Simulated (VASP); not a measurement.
# LaP in VASP 6.6.1, single-point calculation

INCAR

```
EDIFF = 1E-7
ENCUT = 520
BMIX = 0.0001
LCHARG = .FALSE.
NSW = 0
GGA = PE
NELM = 61
LWAVE = .FALSE.
LASPH = .TRUE.
PREC = Accurate
SIGMA = 0.02
NBANDS = 15
ISMEAR = -1
ISIF = 2
AMIX = 2
IMIX = 1
IBRION = -1
LREAL = .FALSE.
```

KPOINTS

```
KPOINTS created by Atomic Simulation Environment
0
Gamma
8 8 8
0 0 0
```

POSCAR

```
La P
 1.0000000000000000
     0.0000000000000000    3.0374441022999998    3.0830057639000001
     3.0374441022999998    0.0000000000000000    3.0830057639000001
     3.0374441022999998    3.0374441022999998    0.0000000000000000
 La  P
   1   1
Cartesian
  0.0000000000000000  0.0000000000000000  0.0000000000000000
  3.0374441023000007  3.0374441023000007  3.0830057639000001
```

The recommended PBE PAW datasets give the neutral cell 16 valence electrons.

Command

```
mpirun -np 1 vasp_std
```

**Question.** How does this run end, and what does it give?

**Answer.** VASP stopped with an error.

OSZICAR

```
N       E                     dE             d eps       ncg     rms          rms(c)
DAV:   1     0.130050678174E+03    0.13005E+03   -0.56518E+03  1778   0.135E+03
DAV:   2     0.688766012629E+00   -0.12936E+03   -0.11742E+03  2176   0.198E+02
DAV:   3    -0.131115797799E+02   -0.13800E+02   -0.13237E+02  2631   0.991E+01
DAV:   4    -0.137532001032E+02   -0.64162E+00   -0.63790E+00  3121   0.172E+01
DAV:   5    -0.137753409583E+02   -0.22141E-01   -0.22135E-01  2513   0.280E+00    0.407E+00
DAV:   6    -0.224541756572E+02   -0.86788E+01   -0.74569E+01  2756   0.354E+01    0.211E+01
DAV:   7    -0.434375689112E+03   -0.41192E+03   -0.36701E+03  2694   0.110E+03    0.712E+01
DAV:   8    -0.414961251110E+04   -0.37152E+04   -0.35982E+04  2836   0.165E+03    0.259E+02
DAV:   9    -0.148246290747E+05   -0.10675E+05   -0.10035E+05  2668   0.131E+03    0.511E+02
DAV:  10    -0.278546441617E+05   -0.13030E+05   -0.13162E+05  3164   0.100E+03    0.782E+02
DAV:  11    -0.498336412709E+05   -0.21979E+05   -0.20183E+05  2916   0.193E+03    0.108E+03
DAV:  12    -0.732819888370E+05   -0.23448E+05   -0.23470E+05  3300   0.158E+03    0.138E+03
```

Standard output (part)

```
POSCAR found type information on POSCAR LaP
 POSCAR found :  2 types and       2 ions
 LDA part: xc-table for (Slater+PW92), standard interpolation
 POSCAR, INCAR and KPOINTS ok, starting setup
 WAVECAR not read
 entering main loop
|     EEEEEEE  RRRRRR   RRRRRR   OOOOOOO  RRRRRR      ###     ###     ###     |
|     E        R     R  R     R  O     O  R     R     ###     ###     ###     |
|     E        R     R  R     R  O     O  R     R     ###     ###     ###     |
|     EEEEE    RRRRRR   RRRRRR   O     O  RRRRRR       #       #       #      |
|     E        R    R   R    R   O     O  R    R      ###     ###     ###     |
|     EEEEEEE  R     R  R     R  OOOOOOO  R     R     ###     ###     ###     |
|     ERROR FEXCP: supplied Exchange-correletion table                        |
|      is too small, maximal index : 4751                                     |
|       ---->  I REFUSE TO CONTINUE WITH THIS SICK JOB ... BYE!!! <----       |
```

The fault: mixing far too strong.

Time and hardware: the VASP run behind this (2 atoms in its input) lasted 37 s of wall time on one MPI rank of Intel Xeon Platinum 8488C. The host was shared with other jobs, which can slow a run.
